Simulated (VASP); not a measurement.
Output of a VASP run:

**OUTCAR**
```
 ion  position               nearest neighbor table
   1  0.750  0.750  0.750-   3 2.64   3 2.64   3 2.64   3 2.64   2 3.04   2 3.04   2 3.04   2 3.04
                             2 3.04   2 3.04
   2  0.250  0.250  0.250-   3 2.64   3 2.64   3 2.64   3 2.64   1 3.04   1 3.04   1 3.04   1 3.04
                             1 3.04   1 3.04
   3  0.000  0.000  0.000-   1 2.64   1 2.64   1 2.64   1 2.64   2 2.64   2 2.64   2 2.64   2 2.64
  LATTYP: Found a face centered cubic cell.
 ALAT       =     6.0884386348
 Subroutine PRICEL returns:
 Original cell was already a primitive cell.
 Subroutine GETGRP returns: Found 48 space group operations
The static configuration has the point symmetry O_h .
The dynamic configuration has the point symmetry O_h .
 Subroutine INISYM returns: Found 48 space group operations
 Subroutine IBZKPT returns following result:
 Found     29 irreducible k-points:

 Following reciprocal coordinates:
            Coordinates               Weight
  0.000000  0.000000  0.000000      1.000000
  0.125000  0.000000  0.000000      8.000000
  0.250000  0.000000  0.000000      8.000000
  0.375000  0.000000  0.000000      8.000000
  0.500000  0.000000  0.000000      4.000000
  0.125000  0.125000  0.000000      6.000000
  0.250000  0.125000  0.000000     24.000000
  0.375000  0.125000  0.000000     24.000000
  0.500000  0.125000  0.000000     24.000000
 -0.375000  0.125000  0.000000     24.000000
 -0.250000  0.125000  0.000000     24.000000
 -0.125000  0.125000  0.000000     12.000000
  0.250000  0.250000  0.000000      6.000000
  0.375000  0.250000  0.000000     24.000000
  0.500000  0.250000  0.000000     24.000000
 -0.375000  0.250000  0.000000     24.000000
 -0.250000  0.250000  0.000000     12.000000
  0.375000  0.375000  0.000000      6.000000
  0.500000  0.375000  0.000000     24.000000
 -0.375000  0.375000  0.000000     12.000000
  0.500000  0.500000  0.000000      3.000000
  0.375000  0.250000  0.125000     24.000000
  0.500000  0.250000  0.125000     48.000000
 -0.375000  0.250000  0.125000     24.000000
  0.500000  0.375000  0.125000     24.000000
 -0.375000  0.375000  0.125000     48.000000
 -0.250000  0.375000  0.125000     24.000000
 -0.375000  0.500000  0.125000     12.000000
 -0.250000  0.500000  0.250000      6.000000
   k-points           NKPTS =     29   k-points in BZ     NKDIM =     29   number of bands    NBANDS=     18
   number of dos      NEDOS =    301   number of ions     NIONS =      3
   total plane-waves  NPLWV =  21952
   dimension x,y,z NGX =    28 NGY =   28 NGZ =   28
   dimension x,y,z NGXF=    56 NGYF=   56 NGZF=   56
   ions per type =               2   1
   PREC   = accura    normal or accurate (medium, high low for compatibility)
   ISTART =      0    job   : 0-new  1-cont  2-samecut
   ICHARG =      2    charge: 1-file 2-atom 10-const
   ISPIN  =      1    spin polarized calculation?
   LNONCOLLINEAR =      F non collinear calculations
   LSORBIT =      F    spin-orbit coupling
   INIWAV =      1    electr: 0-lowe 1-rand  2-diag
   ENCUT  =  400.0 eV  29.40 Ry    5.42 a.u.   7.02  7.02  7.02*2*pi/ulx,y,z
   NELM   =    100;   NELMIN=  2; NELMDL= -5     # of ELM steps
   EDIFF  = 0.1E-05   stopping-criterion for ELM
   LREAL  =      F    real-space projection
   NLSPLINE    = F    spline interpolate recip. space projectors
   LMAXMIX     =    4 max onsite mixed and CHGCAR
   VOSKOWN=      0    Vosko Wilk Nusair interpolation
   EDIFFG = -.2E-01   stopping-criterion for IOM
   NSW    =     60    number of steps for IOM
   NBLOCK =      1;   KBLOCK =     60    inner block; outer block
   IBRION =      2    ionic relax: 0-MD 1-quasi-New 2-CG
   NFREE  =      1    steps in history (QN), initial steepest desc. (CG)
   ISIF   =      3    stress and relaxation
   ISYM   =      2    0-nonsym 1-usesym 2-fastsym
   TEIN   =    0.0    initial temperature
   TEBEG  =    0.0;   TEEND  =   0.0 temperature during run
   SMASS  =  -3.00    Nose mass-parameter (am)
   PSTRESS=    0.0 pullay stress
   NELECT =      28.0000    total number of electrons
...
```

OSZICAR:
```
...
DAV:  13    -0.508775683565E+02    0.48121E-03   -0.84527E-04  1056   0.330E-01    0.868E-02
DAV:  14    -0.508782970076E+02   -0.72865E-03   -0.26791E-04  1052   0.204E-01    0.414E-02
DAV:  15    -0.508783005443E+02   -0.35367E-05   -0.91381E-05  1134   0.849E-02    0.117E-02
DAV:  16    -0.508783260797E+02   -0.25535E-04   -0.64568E-06  1056   0.297E-02    0.250E-03
DAV:  17    -0.508783235407E+02    0.25390E-05   -0.52833E-07   546   0.803E-03    0.122E-03
DAV:  18    -0.508783248791E+02   -0.13384E-05   -0.72977E-08   534   0.248E-03    0.624E-04
DAV:  19    -0.508783218816E+02    0.29975E-05   -0.90380E-08   530   0.414E-03    0.575E-04
DAV:  20    -0.508783232614E+02   -0.13798E-05   -0.19388E-08   534   0.199E-03    0.248E-04
DAV:  21    -0.508783228743E+02    0.38711E-06   -0.47713E-09   530   0.578E-04
   1 F= -.50878323E+02 E0= -.50878420E+02  d E =-.508783E+02
       N       E                     dE             d eps       ncg     rms          rms(c)
DAV:   1    -0.521495414375E+02   -0.12712E+01   -0.23750E+01  1046   0.521E+01    0.842E+00
DAV:   2    -0.509024439894E+02    0.12471E+01   -0.36044E+00  1044   0.216E+01    0.304E+00
DAV:   3    -0.509032500003E+02   -0.80601E-03   -0.17627E-01  1052   0.437E+00    0.242E+00
DAV:   4    -0.508257228247E+02    0.77527E-01   -0.15569E-01  1046   0.289E+00    0.645E-01
DAV:   5    -0.509017053708E+02   -0.75983E-01   -0.35728E-02  1044   0.170E+00    0.383E-01
DAV:   6    -0.508949460857E+02    0.67593E-02   -0.59255E-03  1046   0.630E-01    0.188E-01
DAV:   7    -0.508992688942E+02   -0.43228E-02   -0.10858E-02  1044   0.101E+00    0.964E-02
DAV:   8    -0.509028121258E+02   -0.35432E-02   -0.16815E-03  1044   0.419E-01    0.798E-02
DAV:   9    -0.509027473500E+02    0.64776E-04   -0.20006E-04  1064   0.924E-02    0.240E-02
DAV:  10    -0.509028306218E+02   -0.83272E-04   -0.54577E-05  1044   0.813E-02    0.172E-02
DAV:  11    -0.509028281212E+02    0.25006E-05   -0.68380E-06  1054   0.271E-02    0.169E-02
DAV:  12    -0.509028279718E+02    0.14937E-06   -0.45664E-07   526   0.558E-03
   2 F= -.50902828E+02 E0= -.50902929E+02  d E =-.245051E-01
       N       E                     dE             d eps       ncg     rms          rms(c)
DAV:   1    -0.510294395653E+02   -0.12661E+00   -0.21919E+00  1046   0.156E+01    0.246E+00
DAV:   2    -0.509079989156E+02    0.12144E+00   -0.42087E-01  1044   0.707E+00    0.782E-01
DAV:   3    -0.509077643602E+02    0.23456E-03   -0.98006E-03  1044   0.849E-01    0.579E-01
DAV:   4    -0.509034041828E+02    0.43602E-02   -0.12914E-02  1050   0.773E-01    0.203E-01
DAV:   5    -0.509077009612E+02   -0.42968E-02   -0.46713E-03  1046   0.586E-01    0.122E-01
DAV:   6    -0.509073148721E+02    0.38609E-03   -0.11421E-03  1052   0.300E-01    0.487E-02
DAV:   7    -0.509079028852E+02   -0.58801E-03   -0.66458E-04  1044   0.260E-01    0.202E-02
DAV:   8    -0.509080167436E+02   -0.11386E-03   -0.60544E-05  1044   0.802E-02    0.180E-02
DAV:   9    -0.509080215358E+02   -0.47922E-05   -0.33747E-05  1062   0.372E-02    0.596E-03
DAV:  10    -0.509080173646E+02    0.41712E-05   -0.75517E-06  1044   0.310E-02    0.515E-03
DAV:  11    -0.509080200786E+02   -0.27140E-05   -0.20059E-07   526   0.472E-03    0.337E-03
DAV:  12    -0.509080171223E+02    0.29564E-05   -0.22250E-07   522   0.530E-03    0.399E-04
DAV:  13    -0.509080192811E+02   -0.21589E-05   -0.74629E-08   522   0.336E-03    0.468E-04
DAV:  14    -0.509080190681E+02    0.21305E-06   -0.35584E-09   522   0.515E-04
   3 F= -.50908019E+02 E0= -.50908119E+02  d E =-.296962E-01
```

File OUTCAR:
```
------------------------ aborting loop because EDIFF is reached ----------------------------------------
  FORCE on cell =-STRESS in cart. coord.  units (eV):
  Direction    XX          YY          ZZ          XY          YZ          ZX
  --------------------------------------------------------------------------------------
  Total        0.0038680      0.0038680      0.0038680     -0.0000000     -0.0000000     -0.0000000
  in kB        0.1050096      0.1050096      0.1050096     -0.0000000     -0.0000000     -0.0000000
  external PRESSURE =       0.1050096 kB  Pullay stress =       0.0000000 kB
  volume of cell :       59.02
      direct lattice vectors                 reciprocal lattice vectors
     0.000000000  3.090158636  3.090158636    -0.161803991  0.161803991  0.161803991
     3.090158636  0.000000000  3.090158636     0.161803991 -0.161803991  0.161803991
     3.090158636  3.090158636  0.000000000     0.161803991  0.161803991 -0.161803991
 POSITION                                       TOTAL-FORCE (eV/Angst)
 -----------------------------------------------------------------------------------
      4.63524      4.63524      4.63524         0.000000      0.000000      0.000000
      1.54508      1.54508      1.54508        -0.000000     -0.000000     -0.000000
      0.00000      0.00000      0.00000         0.000000      0.000000      0.000000
 -----------------------------------------------------------------------------------
    total drift:                                0.000000      0.000000      0.000000
  FREE ENERGIE OF THE ION-ELECTRON SYSTEM (eV)
  ---------------------------------------------------
  free  energy   TOTEN  =       -50.9080190681 eV

  energy  without entropy=      -50.9083189527  energy(sigma->0) =      -50.90811903

 reached required accuracy - stopping structural energy minimisation
```
(Selected blocks of OUTCAR.)

### POSCAR
```
Ag2S
1
    0.0000000000     3.0442193174     3.0442193174
    3.0442193174    -0.0000000000     3.0442193174
    3.0442193174     3.0442193174    -0.0000000000
Ag S
2 1
Direct
  0.7500000000   0.7500000000   0.7500000000
  0.2500000000   0.2500000000   0.2500000000
  0.0000000000   0.0000000000   0.0000000000
```

### Question
Write an INCAR and KPOINTS that could have produced this output.

### Answer
Several could match; the one computed here: the input of the run itself, r2SCAN meta-GGA, plane waves, VASP's PBE PAW potentials (set 64).

### KPOINTS
```
Automatic mesh
0
G
 8 8 8
0 0 0
```

### INCAR
```
EDIFFG=-0.02
ISIF=3   # ions, shape and volume
LWAVE=.False.
ALGO=Normal   # blocked Davidson
LASPH=.True.
LMAXMIX=4   # l cut-off of mixed one-centre charges
ISMEAR=1   # Methfessel-Paxton
LMIXTAU=.True.
NSW=60
EDIFF=1E-6
SYSTEM=Ag2S
NELM=100   # most electronic steps
LCHARG=.False.
IBRION=2
SIGMA=0.1   # width (eV)
METAGGA=R2SCAN
PREC=Accurate
LREAL=.False.   # projection in real space or not
ENCUT=400
```

POTCAR, in this order: Ag S (PBE.64 set). Program: vasp_std.

Energy and stress use the plane-wave basis of the starting cell.

The structure comes from a computed database's Ag2S entry (Fm-3m); how it stands against other phases isn't given here. This run relaxes it. Symmetry was kept, so distortions that lower it aren't found. The start is the result of an earlier pass.
